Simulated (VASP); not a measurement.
Calculation: LDA (Ceperley-Alder, Perdew-Zunger), VASP's LDA PAW potentials (set 64) (plane waves; VASP). For the first row: Settings: 400 eV cut-off, 7×7×4 Γ-centred mesh, tetrahedra with Blöchl corrections, potentials Mg Se.

```tsv
system	energy (eV/atom)
MgSe (space group P6_3mc)	-4.2407
Mg (hcp)	-1.8102
Se (trig)	-4.1591
```

The references are the elements' solids at the same level; no temperature or zero-point terms are added.

**Question.** What is the formation energy per atom of MgSe?

**Answer.** The references average (2×(-1.8102) + 2×(-4.1591))/4 = -2.9846 eV, so the formation energy is -4.2407 − (-2.9846) = -1.256 eV/atom.
